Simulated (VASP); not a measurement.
A convergence study with VASP on InN (space group no. 186 when undisturbed): a few settings are varied, all else stays as given below, so the limit is that of these other settings. One atom is moved off its site, so that forces are finite.

```
InN
1.0
    1.76115    -3.05040     0.00000
    1.76115     3.05040     0.00000
    0.00000     0.00000     5.67150
In N
2 2
Cartesian
  1.76115  -1.01680   2.88575
  1.76115   1.01680   0.00000
  1.76115  -1.01680   4.98525
  1.76115   1.01680   2.14950
```

Method: PBE GGA, VASP's PBE PAW potentials (set 64) (plane waves; VASP). The last row used: 400 eV cut-off, 8×8×5 Γ-centred mesh, Fermi-Dirac smearing of 0.050 eV, potentials In_d N.

```csv
setting,E (eV/atom),pressure (GPa),largest force (eV/Å),irreducible k-points
NBANDS = 18,(withheld),5.37,(withheld),40
NBANDS = 19,-5.3289,5.37,0.924,40
NBANDS = 20,-5.3289,5.38,0.924,40
NBANDS = 21,-5.3289,5.36,0.924,40
NBANDS = 22,-5.3289,5.37,0.924,40
NBANDS = 24,-5.3289,5.37,0.924,40
NBANDS = 28,-5.3289,5.38,0.924,40
NBANDS = 34,-5.3289,5.39,0.924,40
NBANDS = 50,-5.3289,5.38,0.924,40
```

Q: Complete the blanks.

A: 
- NBANDS = 18, E (eV/atom): -5.3287
- NBANDS = 18, largest force (eV/Å): 0.931

VASP warned of too few bands at NBANDS = 18; NBANDS = 19.

Left out are rungs that failed or repeat a setting and relaxations that didn't move; long series are thinned to 24 rows.

The structure is a typed InN crystal (space group no. 186). The cell was not relaxed at this level, it is distorted from the ideal structure.
